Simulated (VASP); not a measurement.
Output of a VASP run:

File OSZICAR:
```
       N       E                     dE             d eps       ncg     rms          rms(c)
DAV:   1     0.146874155159E+03    0.14687E+03   -0.10057E+04   448   0.141E+03
DAV:   2     0.883381267214E+00   -0.14599E+03   -0.14372E+03   490   0.374E+02
DAV:   3    -0.105975479598E+02   -0.11481E+02   -0.11442E+02   562   0.102E+02
DAV:   4    -0.107867975778E+02   -0.18925E+00   -0.18913E+00   532   0.143E+01
DAV:   5    -0.107912154119E+02   -0.44178E-02   -0.44176E-02   586   0.217E+00    0.376E+00
DAV:   6    -0.999538524703E+01    0.79583E+00   -0.17265E+00   544   0.679E+00    0.310E+00
DAV:   7    -0.993985012864E+01    0.55535E-01   -0.25429E-01   502   0.259E+00    0.200E+00
DAV:   8    -0.994837698631E+01   -0.85269E-02   -0.16421E-02   472   0.128E+00    0.501E-01
DAV:   9    -0.994867335174E+01   -0.29637E-03   -0.16549E-03   580   0.343E-01    0.247E-01
DAV:  10    -0.995011560685E+01   -0.14423E-02   -0.16888E-03   448   0.248E-01    0.692E-02
DAV:  11    -0.995016684188E+01   -0.51235E-04   -0.89118E-05   526   0.101E-01    0.426E-02
DAV:  12    -0.995017629840E+01   -0.94565E-05   -0.38760E-05   448   0.371E-02    0.297E-02
DAV:  13    -0.995017448486E+01    0.18135E-05   -0.47397E-06   580   0.942E-03    0.880E-04
DAV:  14    -0.995017457441E+01   -0.89549E-07   -0.33056E-07   448   0.303E-03
   1 F= -.91185333E+01 E0= -.91185333E+01  d E =-.911853E+01
```

OUTCAR:
```
------------------------ aborting loop because EDIFF is reached ----------------------------------------
  FORCE on cell =-STRESS in cart. coord.  units (eV):
  Direction    XX          YY          ZZ          XY          YZ          ZX
  --------------------------------------------------------------------------------------
  Total        0.8088680      0.8088680      0.8088680     -0.0000000      0.0000000     -0.0000000
  in kB       19.4523294     19.4523294     19.4523294     -0.0000000      0.0000000     -0.0000000
  external PRESSURE =      -0.5476706 kB  Pullay stress =      20.0000000 kB
  volume of cell :       66.62
      direct lattice vectors                 reciprocal lattice vectors
     0.000000000  3.217576443  3.217576443    -0.155396463  0.155396463  0.155396463
     3.217576443  0.000000000  3.217576443     0.155396463 -0.155396463  0.155396463
     3.217576443  3.217576443  0.000000000     0.155396463  0.155396463 -0.155396463
 POSITION                                       TOTAL-FORCE (eV/Angst)
 -----------------------------------------------------------------------------------
      1.60879      1.60879      1.60879         0.000000      0.000000      0.000000
      4.82636      4.82636      4.82636        -0.000000     -0.000000     -0.000000
      0.00000      0.00000      0.00000        -0.000000     -0.000000     -0.000000
 -----------------------------------------------------------------------------------
    total drift:                                0.000000      0.000000      0.000000
  FREE ENERGIE OF THE ION-ELECTRON SYSTEM (eV)
  ---------------------------------------------------
  free  energy   TOTEN  =        -9.9501745744 eV

  energy  without entropy=       -9.9501745744  energy(sigma->0) =       -9.95017457
  enthalpy is  TOTEN    =        -9.1185333106 eV   P V=        0.8316412638

 reached required accuracy - stopping structural energy minimisation
```
(Selected blocks of OUTCAR.)

File POSCAR:
```
Na2S
1
    0.0000000000     3.2175764427     3.2175764427
    3.2175764427     0.0000000000     3.2175764427
    3.2175764427     3.2175764427     0.0000000000
Na S
2 1
Direct
  0.2500000000   0.2500000000   0.2500000000
  0.7500000000   0.7500000000   0.7500000000
  0.0000000000   0.0000000000   0.0000000000
```

**Question.** Reconstruct the remaining input files.

**Answer.** This is not unique; one that fits is the input of the run itself, PBE GGA, plane waves, VASP's PBE PAW potentials (set 64).

File KPOINTS:
```
Automatic mesh
0
Gamma
6 6 6
0 0 0
```

**INCAR**
```
SYSTEM = Na2S
PREC = Accurate; ENCUT = 480; LREAL = .False.
LASPH = .True.
EDIFF = 1E-7; NELM = 100; ALGO = Normal
ISMEAR = 0; SIGMA = 0.05
GGA = PE
IBRION = 2; NSW = 40; ISIF = 3
EDIFFG = -0.01; PSTRESS = 20
LWAVE = .False.; LCHARG = .False.
```

POTCAR, in this order: Na_pv S (PBE.64 set). Program: vasp_std.

The compound is Na2S in the antifluorite structure. It was relaxed first under an external pressure of 2 GPa.
